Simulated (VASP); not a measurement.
# A VASP study of Ta (r2SCAN): structure first, properties next

Wanted: the relaxed cell of Ta and its properties. The steps: full relaxation (r2SCAN), single point with fields (r2SCAN), bands along the symmetry lines (r2SCAN), total and projected DOS (r2SCAN), volume scan with r2SCAN, fit for r2SCAN, independent-particle dielectric function (r2SCAN) and a single point (r2SCAN), changed input. The start is a cell from a database of measured crystal structures.

Method: r2SCAN; plane waves and PAW (Ta_pv), in VASP 6.6.1.

This is a report of a sequence of runs, with most program output left out.

### Step 1. The structure

Before any relaxation, the start is as follows. Symmetry: Im-3m, No. 229, cubic system. Conventional cell: a = 3.303 Å, b = 3.303 Å, c = 3.303 Å, α = 90.00°, β = 90.00°, γ = 90.00°. Ta has 8 Ta at 2.86 Å nearest.

As a file:

```cif
data_structure
_symmetry_space_group_name_H-M 'Im-3m'
_symmetry_Int_Tables_number 229
_cell_length_a 3.3026
_cell_length_b 3.3026
_cell_length_c 3.3026
_cell_angle_alpha 90.000
_cell_angle_beta 90.000
_cell_angle_gamma 90.000
_cell_volume 36.02
loop_
_atom_site_label
_atom_site_type_symbol
_atom_site_symmetry_multiplicity
_atom_site_Wyckoff_symbol
_atom_site_fract_x
_atom_site_fract_y
_atom_site_fract_z
_atom_site_occupancy
Ta1 Ta 2 a 0.00000 0.00000 0.00000 1
```

### Step 2. Full relaxation (r2SCAN)

Properties are meant for the cell that this level of theory prefers, so cell and atoms are relaxed first (ISIF = 3) until forces and stress are small; EDIFFG sets the threshold. r2SCAN adds the kinetic-energy density, costs more than a GGA and is run with LASPH.

Input file INCAR:

```
SYSTEM = Ta
PREC = Accurate
ENCUT = 400
EDIFF = 1E-06
NELM = 100
ISMEAR = 1
SIGMA = 0.2
LREAL = .FALSE.
ALGO = Normal
METAGGA = R2SCAN
LASPH = .TRUE.
NBANDS = 11
LORBIT = 11
LWAVE = .FALSE.
LCHARG = .FALSE.
KPAR = 2
IBRION = 2
NSW = 60
ISIF = 3
EDIFFG = -0.01
```

Input file POSCAR:

```
Ta
1.0
   -1.6512800000      1.6512800000      1.6512800000
    1.6512800000     -1.6512800000      1.6512800000
    1.6512800000      1.6512800000     -1.6512800000
Ta
1
Direct
    0.0000000000      0.0000000000      0.0000000000
```

Input file KPOINTS:

```
Automatic mesh
0
Gamma
8 8 8
0 0 0
```

PAW data sets: Ta_pv (PBE family, release 64).

Launch:

```sh
> mpirun -np 2 vasp_std
```

Wall time 73 s (2 MPI ranks of AMD EPYC 7R43, shared host); peak memory 0.19 GiB.

This run has no spin polarisation. Its electron count is odd, so without a moment it is a metal by construction. The k-mesh is coarse for a metal. The PAW data sets were made with PBE, which is usual practice but a small mismatch for other functionals. The run keeps the 48 symmetry operations of its start, so it cannot find a distortion of lower symmetry.

Relaxation path:

| step | energy less that of the first step (eV) | largest force (eV/Å) | pressure (GPa) | volume (Å³) |
| --- | --- | --- | --- | --- |
| 1 | 0.0000 | 0.0000 | -1.53 | 18.01 |
| 2 | 0.0029 | 0.0000 | 3.78 | 17.57 |
| 3 | -0.0007 | 0.0000 | 0.00 | 17.88 |

| conventional cell, symmetrised | before | after | change |
| --- | --- | --- | --- |
| a (Å) | 3.303 | 3.294 | -0.3 % |
| b (Å) | 3.303 | 3.294 | -0.3 % |
| c (Å) | 3.303 | 3.294 | -0.3 % |
| volume (Å³/atom) | 18.01 | 17.88 | -0.7 % |

Final coordinates:

```xyz
1
Lattice="-1.6471 1.6471 1.6471 1.6471 -1.6471 1.6471 1.6471 1.6471 -1.6471" Properties=species:S:1:pos:R:3 pbc="T T T"
Ta    0.0000    0.0000    0.0000
```

Numbers from this step:

- electrons: 11
- bands: 11
- irreducible k-points: 29
- symmetry operations: 48
- free energy (TOTEN): -48.59 eV
- energy at zero smearing: -48.59 eV
- Fermi energy: 5.421 eV
- pressure: 0.003811 GPa
- metallic: yes
- SCF cycles over all ionic steps: 25

It ends with forces that vanish by symmetry and a pressure of 0.00 GPa. The volume lies -0.7 % from that of the database's start, which holds the thermal and zero-point expansion of its experiment.

### Step 3. Single point with fields (r2SCAN)

The relaxed cell gets a fresh self-consistent run, on a basis set for its own volume, to fix the density and to check the remaining stress.

INCAR: that of step 2 with these lines changed.

```diff
@@ -14,7 +14,5 @@
 LWAVE = .FALSE.
-LCHARG = .FALSE.
-KPAR = 2
-IBRION = 2
-NSW = 60
-ISIF = 3
-EDIFFG = -0.01
+LCHARG = .TRUE.
+ISIF = 2
+LELF = .TRUE.
+LVHAR = .TRUE.
```

Input file POSCAR:

```
Ta
1.0
   -1.6471420227      1.6471420227      1.6471420227
    1.6471420227     -1.6471420227      1.6471420227
    1.6471420227      1.6471420227     -1.6471420227
Ta
1
Direct
    0.0000000000      0.0000000000      0.0000000000
```

KPOINTS is that of step 2.

Launch:

```sh
> mpirun -np 2 vasp_std
```

Elapsed: 26 s, on 2 MPI ranks; peak memory 0.15 GiB.

Numbers from this step:

* SCF cycles: 12
* bands: 12
* pressure: -0.03117 GPa

Valence electrons inside each PAW sphere by angular momentum. Sphere charges, by row:

| atom | s (e) | p (e) | d (e) | tot (e) |
| --- | --- | --- | --- | --- |
| Ta1 | 0.381 | 6.167 | 2.427 | 8.976 |

Valence density in the ac plane of the conventional cell at fractional y = 0.000, with atoms of Ta within 0.2 Å of it. It is the smooth field of the valence electrons, not physical close to the nuclei.

Ten even steps from '_' (0.2 e/Å³) to '@' (4.3 e/Å³), each cell a mean:
```
@@%%**::____________..--##%%
##**==::______________::++##
==--::________________..::--
....______________________..
____________________________
____________________________
____________________________
____________________________
____________________________
____________________________
--::..__________________::::
**++--..______________::==**
@@%%++::____________..--**%%
@@@@**--____________..==##@@
```
Columns run along a (3.3 Å), rows up along c (3.3 Å), edges of the conventional cell, whose origin can differ from the input's. Atoms in or near the plane, at fractional coordinates: Ta at (0.00, 0.00).

Electrostatic potential energy in the ac plane of the conventional cell at fractional y = 0.000, with atoms of Ta within 0.2 Å of it. With pseudopotentials it is smooth inside the atoms' cores, unlike the true potential.

Values in eV, 14 rows by 14 columns, each cell a mean:
```
-23 -22 -19 -15 -11  -4   0   1  -1  -6 -12 -16 -20 -23
-21 -20 -17 -13  -9  -3   1   2   0  -4 -10 -14 -18 -20
-17 -16 -13 -10  -5  -1   1   2   1  -2  -7 -11 -14 -16
-12 -12  -9  -6  -2   1   2   2   2   0  -3  -7 -10 -12
 -7  -6  -4  -1   0   1   2   2   2   1   0  -2  -4  -6
 -1   0   0   1   2   2   2   2   2   2   2   1   0  -1
  1   1   2   2   2   2   1   1   2   2   2   2   2   1
  0   0   1   1   2   2   2   1   2   2   2   1   1   0
 -4  -4  -2   0   1   2   2   2   2   1   1  -1  -3  -4
-11 -10  -8  -4  -1   1   2   2   2   0  -2  -5  -9 -11
-16 -15 -12  -9  -4   0   1   2   1  -1  -6 -10 -13 -15
-20 -19 -16 -12  -8  -2   1   2   0  -4  -9 -13 -17 -19
-23 -22 -19 -15 -10  -4   0   1   0  -6 -12 -16 -20 -22
-23 -23 -20 -16 -11  -4   0   1  -1  -7 -12 -17 -21 -23
```
Columns run along a (3.3 Å; values clipped at the 3rd and 97th percentile), rows up along c (3.3 Å), edges of the conventional cell, whose origin can differ from the input's. Atoms in or near the plane, at fractional coordinates: Ta at (0.00, 0.00).

ELF in the ac plane of the conventional cell at fractional y = 0.000, with atoms of Ta within 0.2 Å of it. It is the smooth field of the valence electrons, not physical close to the nuclei.

Ten even steps from '0' (0.01) to '9' (0.53), each cell a mean:
```
01564367535641
34764478645764
67754699854676
55546899975455
33467999987543
45789988899865
77999987899987
56899988899976
33578999998643
44456899976444
66655799864566
46764589745775
02664367535741
00464357435630
```
Columns run along a (3.3 Å), rows up along c (3.3 Å), edges of the conventional cell, whose origin can differ from the input's. Atoms in or near the plane, at fractional coordinates: Ta at (0.00, 0.00).

In this run the pressure is -0.03 GPa, small enough to go on.

### Step 4. Bands along the symmetry lines (r2SCAN)

Levels along the symmetry lines show where the bands peak and cross; KPOINTS_OPT computes them in the converged potential.

Input file INCAR:

```
SYSTEM = Ta
PREC = Accurate
ENCUT = 400
EDIFF = 1E-06
NELM = 100
ISMEAR = 1
SIGMA = 0.2
LREAL = .FALSE.
ALGO = Normal
METAGGA = R2SCAN
LASPH = .TRUE.
NBANDS = 16
LORBIT = 11
LWAVE = .FALSE.
LCHARG = .FALSE.
KPAR = 2
```

POSCAR is that of step 3.

KPOINTS is that of step 3.

Input file KPOINTS_OPT:

```
Line mode
16
Line-mode
Reciprocal
  0.00000000   0.00000000   0.00000000 GAMMA
  0.50000000  -0.50000000   0.50000000 H

  0.50000000  -0.50000000   0.50000000 H
  0.00000000   0.00000000   0.50000000 N

  0.00000000   0.00000000   0.50000000 N
  0.00000000   0.00000000   0.00000000 GAMMA

  0.00000000   0.00000000   0.00000000 GAMMA
  0.25000000   0.25000000   0.25000000 P

  0.25000000   0.25000000   0.25000000 P
  0.50000000  -0.50000000   0.50000000 H

  0.25000000   0.25000000   0.25000000 P
  0.00000000   0.00000000   0.50000000 N
```

Launch:

```sh
> mpirun -np 2 vasp_std
```

Elapsed: 68 s, on 2 MPI ranks; peak memory 0.18 GiB.

Spin-orbit coupling is off here; with elements this heavy it splits and shifts levels by tenths of an eV or more.

This step gave:

```yaml
scf_cycles: 13
bands: 16
pressure: -0.004121 GPa
```

Electronic bands along the path, in eV, zero at the Fermi level; # counts the bands kept:

| point | #1 | #2 | #3 | #4 | #5 | #6 |
| --- | --- | --- | --- | --- | --- | --- |
| Γ | -8.39 | 0.82 | 0.82 | 0.82 | 4.34 | 4.34 |
| 0.47 of the way | -4.36 | -0.56 | 1.15 | 1.15 | 3.09 | 5.54 |
| H | -4.02 | -4.02 | 7.17 | 7.17 | 7.17 | 9.07 |
| 0.47 of the way | -3.12 | -2.28 | 1.54 | 2.01 | 7.59 | 8.50 |
| N | -4.62 | -1.62 | 1.48 | 4.22 | 5.29 | 8.16 |
| 0.53 of the way | -6.21 | -0.43 | -0.02 | 3.21 | 3.64 | 4.48 |
| Γ | -8.39 | 0.82 | 0.82 | 0.82 | 4.34 | 4.34 |
| 0.53 of the way | -4.46 | -1.20 | -1.20 | 4.52 | 4.52 | 6.25 |
| P | -1.37 | -1.37 | -1.37 | 5.48 | 5.48 | 7.84 |
| 0.53 of the way | -2.03 | -2.03 | -1.19 | 4.77 | 4.77 | 10.31 |
| H | -4.02 | -4.02 | 7.17 | 7.17 | 7.17 | 9.07 |
| jump to P | -1.37 | -1.37 | -1.37 | 5.48 | 5.48 | 7.84 |
| 0.53 of the way | -3.40 | -1.76 | 0.29 | 4.71 | 5.37 | 9.95 |
| N | -4.62 | -1.62 | 1.48 | 4.22 | 5.29 | 8.16 |

There is no gap at this level.

### Step 5. Total and projected DOS (r2SCAN)

A density of states needs more k-points than a total energy; ISMEAR = -5 takes tetrahedra, and LORBIT projects the states on the PAW spheres. The mesh is finer than in the run before.

INCAR: that of step 4 with these lines changed.

```diff
@@ -5,3 +5,3 @@
 NELM = 100
-ISMEAR = 1
+ISMEAR = -5
 SIGMA = 0.2
@@ -16 +16,2 @@
 KPAR = 2
+NEDOS = 2001
```

POSCAR is that of step 4.

Input file KPOINTS:

```
Automatic mesh
0
Gamma
12 12 12
0 0 0
```

Launch:

```sh
> mpirun -np 2 vasp_std
```

Run time: 74 s. Hardware: 2 MPI ranks; peak memory 0.2 GiB; 2.4 min of CPU time.

At this level the cell is under a pressure of 2.8 GPa, so at these settings it is away from equilibrium. With tetrahedra the forces and stress of a metal are not exact derivatives of the energy.

This step gave:

```
SCF cycles             : 12
irreducible k-points   : 72
free energy (TOTEN)    : -48.58 eV
Fermi energy           : 5.368 eV
pressure               : 2.764 GPa
DOS at the Fermi level : 1.466 states/eV/cell
```

The density of states has structure finer than the step of the table below, so its rows give means over 1 eV, whole bins alone (the curve runs from -12.0 to 7.95 eV). Peaks (eV: height): total -3.0: 1.33, -1.4: 2.75, -0.2: 1.94, 5.3: 3.28; Ta d -3.0: 0.617, -1.4: 1.68, -0.1: 1.08, 5.3: 2.83; Ta p -3.0: 0.0669, -1.4: 0.149, -0.2: 0.173, 5.4: 0.0539; Ta s -4.4: 0.141, -0.2: 0.0223, 5.3: 0.0671, 5.6: 0.0644.

States under -12.0 eV and over 8.0 eV are left out. Table of density of states by energy, zero at the Fermi level; means over each step; values in states/eV/cell:

| energy (eV) | total | Ta d | Ta p | Ta s |
| --- | --- | --- | --- | --- |
| -9 | 0 | 0 | 0 | 0 |
| -8 | 0.0233 | 1.7e-5 | 4.5e-4 | 0.0101 |
| -7 | 0.0752 | 0.00107 | 0.00309 | 0.0304 |
| -6 | 0.129 | 0.00626 | 0.00804 | 0.0467 |
| -5 | 0.257 | 0.0390 | 0.0168 | 0.0740 |
| -4 | 0.663 | 0.224 | 0.0317 | 0.117 |
| -3 | 0.901 | 0.412 | 0.0440 | 0.0752 |
| -2 | 0.595 | 0.338 | 0.0336 | 0.00705 |
| -1 | 1.52 | 0.906 | 0.0961 | 0.00912 |
| 0 | 1.37 | 0.768 | 0.120 | 0.0144 |
| 1 | 0.358 | 0.209 | 0.0318 | 0.00434 |
| 2 | 0.385 | 0.275 | 0.0126 | 0.00550 |
| 3 | 0.817 | 0.603 | 0.0221 | 0.0127 |
| 4 | 1.02 | 0.812 | 0.0177 | 0.0117 |
| 5 | 1.71 | 1.44 | 0.0273 | 0.0258 |
| 6 | 0.737 | 0.556 | 0.0390 | 0.0266 |
| 7 | 0.400 | 0.296 | 0.0286 | 0.0120 |

The finer mesh and the other smearing move the Fermi level by -0.05 eV from the 8×8×8 run, one measure of the sampling error in the zero of the bands above. Of the states within 0.3 eV of the Fermi level, the largest shares in the PAW spheres are Ta d 56 % and Ta p 9 %. The rest lies in smaller channels or between the spheres.

### Step 6. Volume scan with r2SCAN

An equation of state needs energies on both sides of the minimum, all on one mesh and cutoff.

Input file INCAR:

```
SYSTEM = Ta
PREC = Accurate
ENCUT = 400
EDIFF = 1E-06
NELM = 100
ISMEAR = 1
SIGMA = 0.2
LREAL = .FALSE.
ALGO = Normal
METAGGA = R2SCAN
LASPH = .TRUE.
NBANDS = 11
LORBIT = 11
LWAVE = .FALSE.
LCHARG = .FALSE.
KPAR = 2
ISIF = 2
```

Input file POSCAR:

```
Ta
1.0
   -1.6135174445      1.6135174445      1.6135174445
    1.6135174445     -1.6135174445      1.6135174445
    1.6135174445      1.6135174445     -1.6135174445
Ta
1
Direct
    0.0000000000      0.0000000000      0.0000000000
```

Input file KPOINTS:

```
Automatic mesh
0
Gamma
8 8 8
0 0 0
```

Launch:

```sh
> mpirun -np 2 vasp_std
```

The job ended after 18 s (2 MPI ranks; peak memory 0.16 GiB; 34 s of CPU time).

The scan keeps the cell's shape and the fractional positions fixed.

Numbers from this step:

```yaml
bands: 11
irreducible_k_points: 29
free_energy_toten: -48.55 eV
energy_at_zero_smearing: -48.55 eV
fermi_energy: 5.879 eV
pressure: 14.81 GPa
```

The pressure here is 14.81 GPa.

### Step 7. Volume scan with r2SCAN (run 2)

INCAR is that of step 6.

Input file POSCAR:

```
Ta
1.0
   -1.6248806178      1.6248806178      1.6248806178
    1.6248806178     -1.6248806178      1.6248806178
    1.6248806178      1.6248806178     -1.6248806178
Ta
1
Direct
    0.0000000000      0.0000000000      0.0000000000
```

KPOINTS is that of step 6.

Launch:

```sh
> mpirun -np 2 vasp_std
```

It took 21 s on 2 MPI ranks; peak memory 0.17 GiB.

This step gave:

* free energy (TOTEN): -48.57 eV
* energy at zero smearing: -48.57 eV
* Fermi energy: 5.725 eV
* pressure: 9.291 GPa

The pressure falls from 14.81 to 9.29 GPa.

The run ends at a pressure of 9.29 GPa.

### Step 8. Volume scan with r2SCAN (run 3)

INCAR is that of step 7.

Input file POSCAR:

```
Ta
1.0
   -1.6360870452      1.6360870452      1.6360870452
    1.6360870452     -1.6360870452      1.6360870452
    1.6360870452      1.6360870452     -1.6360870452
Ta
1
Direct
    0.0000000000      0.0000000000      0.0000000000
```

KPOINTS is that of step 7.

Launch:

```sh
> mpirun -np 2 vasp_std
```

The job ended after 22 s (2 MPI ranks; peak memory 0.15 GiB; 42 s of CPU time).

The pressure falls from 9.29 to 4.36 GPa.

The run ends at a pressure of 4.36 GPa.

### Step 9. Volume scan with r2SCAN (run 4)

INCAR is that of step 8.

Input file POSCAR:

```
Ta
1.0
   -1.6471420227      1.6471420227      1.6471420227
    1.6471420227     -1.6471420227      1.6471420227
    1.6471420227      1.6471420227     -1.6471420227
Ta
1
Direct
    0.0000000000      0.0000000000      0.0000000000
```

KPOINTS is that of step 8.

Launch:

```sh
> mpirun -np 2 vasp_std
```

It took 32 s on 2 MPI ranks; peak memory 0.17 GiB; 62 s of CPU time.

The pressure falls from 4.36 to -0.03 GPa.

The run ends at a pressure of -0.03 GPa.

### Step 10. Volume scan with r2SCAN (run 5)

INCAR is that of step 9.

Input file POSCAR:

```
Ta
1.0
   -1.6580505659      1.6580505659      1.6580505659
    1.6580505659     -1.6580505659      1.6580505659
    1.6580505659      1.6580505659     -1.6580505659
Ta
1
Direct
    0.0000000000      0.0000000000      0.0000000000
```

KPOINTS is that of step 9.

Launch:

```sh
> mpirun -np 2 vasp_std
```

It took 31 s on 2 MPI ranks; peak memory 0.18 GiB; 60 s of CPU time.

The pressure falls from -0.03 to -3.93 GPa.

The run ends at a pressure of -3.93 GPa.

### Step 11. Volume scan with r2SCAN (run 6)

INCAR is that of step 10.

Input file POSCAR:

```
Ta
1.0
   -1.6688174297      1.6688174297      1.6688174297
    1.6688174297     -1.6688174297      1.6688174297
    1.6688174297      1.6688174297     -1.6688174297
Ta
1
Direct
    0.0000000000      0.0000000000      0.0000000000
```

KPOINTS is that of step 10.

Launch:

```sh
> mpirun -np 2 vasp_std
```

Elapsed: 32 s, on 2 MPI ranks; peak memory 0.18 GiB.

The pressure falls from -3.93 to -7.39 GPa.

The run ends at a pressure of -7.39 GPa.

[end of part 1 of 2]

[Lines on the potential files, build, host, timing and source positions are cut from VASP's logs without a mark.]

[Logs are printed without paths, hosts, clocks, repeated set-up lines and the standing remarks that a program may print on its own settings, such as how far it seeks lower states.]

[Hosts, paths, dates, database ids (printed as entryN), source tags and the programs' standing remarks are cut or masked in the printed files.]

[A measured line is paired with the nearest computed mode of its activity, which favours agreement.]

[In band tables of VASP the shares of atoms and orbitals are scaled to a sum of 1 inside the atoms' spheres.]
